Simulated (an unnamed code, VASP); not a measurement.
# SnTe (honeycomb SnTe, 2 layers) in two plane-wave programs, part 2 of 2

Aim: how closely do two programs agree when they are given the same cell, functional and k mesh? The cell is taken from a series of runs on this material, whose earlier steps may have relaxed, scaled, displaced or heated it; both programs get it as it stands.

VASP 6.6.1 and the unnamed code.

So far: Starting point; VASP: single point, PBE; the unnamed code: single point, PBE; Comparison.

### Step 5. VASP: single point, PBE, spin-orbit coupling

Level of this step: PBE, spin-orbit coupling; plane waves and PAW (Te, Sn_d) (VASP).

With cell and atoms fixed, the geometry can't cause a difference; cores, projectors, grids and the points listed under the comparison can.

File INCAR:

```
SYSTEM = SnTe
PREC = Accurate
ENCUT = 400
EDIFF = 1E-06
NELM = 200
ISMEAR = -1
SIGMA = 0.05
LREAL = .FALSE.
ALGO = Normal
GGA = PE
LNONCOLLINEAR = .TRUE.
MAGMOM = 0 0 0 0 0 0 0 0 0 0 0 0
NBANDS = 52
GGA_COMPAT = .FALSE.
LASPH = .TRUE.
LSORBIT = .TRUE.
LORBIT = 11
LWAVE = .FALSE.
LCHARG = .FALSE.
ISIF = 2
LDIPOL = .TRUE.
IDIPOL = 3
DIPOL = 0.5 0.5 0.5
LVHAR = .TRUE.
EFERMI = MIDGAP
NELMDL = -8
KPAR = 2
```

File POSCAR:

```
SnTe
1.0
    4.1800000000      0.0000000000      0.0000000000
   -2.0900000000      3.6199861878      0.0000000000
    0.0000000000      0.0000000000     24.5300000000
Te Sn
2 2
Direct
    0.6666666667      0.3333333333      0.3730672876
    0.0000000000      0.0000000000      0.5583808867
    0.3333333333      0.6666666667      0.4414641533
    0.6666666667      0.3333333333      0.6270876724
```

File KPOINTS:

```
Automatic mesh
0
Gamma
12 12 1
0 0 0
```

The projector-augmented-wave data sets are Te and Sn_d (PBE family, release 64).

Run with:

```console
> mpirun -np 2 vasp_ncl
```

Numbers of over 12 decimals in the logs are rounded to 6 here.

The program printed:

```text
[... set-up lines as in an earlier step ...]
 entering main loop
       N       E                     dE             d eps       ncg     rms          rms(c)
DAV:   1     0.278854393086E+03    0.27885E+03   -0.15294E+04  4032   0.109E+03
DAV:   2     0.156270849769E+02   -0.26323E+03   -0.25628E+03  3744   0.273E+02
DAV:   3    -0.135640049762E+02   -0.29191E+02   -0.28689E+02  3932   0.115E+02
DAV:   4    -0.150847862300E+02   -0.15208E+01   -0.15103E+01  3900   0.276E+01
[...]
DAV:  25    -0.149531295031E+02   -0.24608E-05   -0.68886E-08  2336   0.762E-04    0.561E-04
DAV:  26    -0.149531321216E+02   -0.26184E-05   -0.24868E-07  2440   0.804E-04    0.357E-04
DAV:  27    -0.149531327427E+02   -0.62117E-06   -0.37981E-08  2312   0.481E-04
   1 F= -.14953133E+02 E0= -.14952679E+02  d E =-.907722E-03  mag=    -0.0000     0.0000     0.0000
```

Parts of OUTCAR (step 5):

```text
  Total        1.2729760      1.2729760      0.3011426      0.0000000      0.0000000      0.0000000
  in kB        5.4947768      5.4947768      1.2998762      0.0000000      0.0000000      0.0000000
  external PRESSURE =       4.0964766 kB  Pullay stress =       0.0000000 kB

 POSITION                                       TOTAL-FORCE (eV/Angst)
 -----------------------------------------------------------------------------------
      2.09000      1.20666      9.15134        -0.000000     -0.000000     -0.020287
      0.00000      0.00000     13.69708        -0.000000     -0.000000     -0.062321
     -0.00000      2.41332     10.82912         0.000000     -0.000000     -0.024241
      2.09000      1.20666     15.38246        -0.000000      0.000000      0.106850
 -----------------------------------------------------------------------------------
    total drift:                                0.000000     -0.000000     -0.000398

  FREE ENERGIE OF THE ION-ELECTRON SYSTEM (eV)
  ---------------------------------------------------
  free  energy   TOTEN  =       -14.9531327427 eV

  energy  without entropy=      -14.9522250209  energy(sigma->0) =      -14.95267888

 magnetization (x)
# of ion       s       p       d       tot
------------------------------------------
    1        0.000   0.000   0.000   0.000
    2        0.000   0.000   0.000   0.000
    3       -0.000  -0.000   0.000  -0.000
    4        0.000   0.000   0.000   0.000
--------------------------------------------------
tot         -0.000  -0.000   0.000  -0.000

 magnetization (y)
# of ion       s       p       d       tot
------------------------------------------
    1        0.000   0.000   0.000   0.000
    2        0.000   0.000   0.000   0.000
    3        0.000   0.000   0.000   0.000
    4        0.000   0.000   0.000   0.000
--------------------------------------------------
tot          0.000   0.000   0.000   0.000

 magnetization (z)
# of ion       s       p       d       tot
------------------------------------------
    1        0.000   0.000   0.000   0.000
    2       -0.000  -0.000  -0.000  -0.000
    3        0.000  -0.000   0.000  -0.000
    4        0.000  -0.000   0.000  -0.000
--------------------------------------------------
tot          0.000  -0.000   0.000  -0.000

[... 1 part as in an earlier step ...]

[... 2 further parts left out ...]
[key lines of the parts left out:]
E-fermi :  -0.3176
```

### Step 6. The unnamed code: single point, PBE, spin-orbit coupling

The same cell, functional, mesh and smearing now go to the unnamed code, which takes its cutoff from its data sets.

The cell is taken from a series of runs on this material, whose earlier steps may have relaxed, scaled, displaced or heated it; both programs get it as it stands.

File input.yaml:

```yaml
crystal:
  lattice:
    - [4.18, 0.0, 0.0]
    - [-2.09, 3.6199861878, 0.0]
    - [0.0, 0.0, 24.53]
  atoms:
    - { symbol: Te, position: [0.6666666667, 0.3333333333, 0.3730672876] }
    - { symbol: Sn, position: [0.3333333333, 0.6666666667, 0.4414641533] }
    - { symbol: Te, position: [0.0, 0.0, 0.5583808867] }
    - { symbol: Sn, position: [0.6666666667, 0.3333333333, 0.6270876724] }
hamiltonian:
  xc: pbe
  pseudopotentials: { kind: paw_fr }
magnetization:
  noncollinear: true
  spin_orbit: true
scf:
  occupations: { method: fermi_dirac, width: 0.05 }
  convergence: { dr2_threshold: 1.0e-08 }
efield:
  axis: 3
  dipole_correction: true
  ramp_position: 0.97
  ramp_width: 0.06
output:
  fatbands: true
  write_potential: true
  write_density: true
  volumetric_format: npy
kpoints:
  mp_grid: { grid: [12, 12, 1] }
  band_path:
    path: [[0, 0, 0], [0.5, 0, 0], [0.33333333, 0.33333333, 0], [0, 0, 0]]
    npoints: 14
```

Run with:

```console
> dft run input.yaml --threads 4 --pin off --max-ram 6144MiB --backend cpu --events-out ev --progress --plain --runs-dir out
```

The program printed:

```text
[...]
non-collinear run that drives no moment, with spin-orbit: no starting moment large enough to seed its density (crystal.atoms[].spin), no starting occupations that ask for one, no magnetisation constraint and no magnetic field, so the semilocal B_xc is pinned to zero
Crystal: 4 atoms, lattice volume = 371.177 Å³
[...]
k-point 1: bands = [... 56 lower, -0.4917, -0.3467, 0.3156, 0.4023, 1.3632, 1.5979, 2.3173, 2.3372, ... 8 higher]
  k-point 2: bands = [... 56 lower, -0.7952, -0.6882, 0.1255, 0.2382, 1.4052, 1.5629, 2.2343, 2.2632, ... 8 higher]
  k-point 18: bands = [... 56 lower, -1.7669, -1.7282, -1.4567, -1.2918, 1.2214, 1.2709, 1.5347, 1.6253, ... 8 higher]
[key lines of the parts left out:]
SCF converged after 12 iterations
Magnetization: |M| = 0.0000 μB,  M = (+0.0000, +0.0000, +0.0000) μB
Free energy (F): -26018.742286 eV
Fermi energy:    0.602591 eV
Dipole field:    D = 0.042050 V/Å  (p = 0.086255 e·Å, saw-weighted, corrected)
Work function:   Φ+ = 3.5292 eV   Φ− = 4.5607 eV
```

It took 2.1 min on 4 threads of Intel Xeon Platinum 8375C at 2.90GHz (Ice Lake), shared host; peak memory 2.6 GiB.

### Step 7. Comparison

What differs besides the data sets and the points named for the pairs above, as far as they apply: spin-orbit coupling enters by fully relativistic files in the unnamed code and inside the spheres in VASP; the data sets hold 60 valence electrons in the unnamed code (on its fully relativistic PAW (standard-fr) files) and 40 in VASP. Total energies have different zeros and are not compared.

Both answers:

```tsv
quantity	unnamed code	VASP	difference
gap on the k mesh (eV)	0.420	0.408	+0.012
```

A gap on the mesh is an upper bound, since the band edges may lie between its points. Where the cell holds vacuum, a pressure given here is an average over it and none of the material.

### Step 8. What came out

* difference in gap on the k mesh (single point, PBE): 0.015 eV
* difference in gap on the k mesh (single point, PBE, spin-orbit coupling): 0.012 eV

The difference in gap on the k mesh is 0.015 eV (single point, PBE), within the 0.08 eV picked in this series as the mark of a large difference. The data sets hold unlike numbers of valence electrons (60 in the unnamed code and 40 in VASP), so part of the differences may come from the potentials. 1 further pair of this series is not shown here. Such differences can come from data sets, numerical settings and the points named under the comparisons, not from the functional's error against experiment.

[Lines on the potential files, build, host, timing and source positions are cut from VASP's logs without a mark.]

[Logs are printed without paths, hosts, clocks, repeated set-up lines and the standing remarks that a program may print on its own settings, such as how far it seeks lower states.]

[Hosts, paths, dates, database ids (printed as entryN), source tags and the programs' standing remarks are cut or masked in the printed files.]

[VASP runs that did not converge can be left out without a line of their own.]
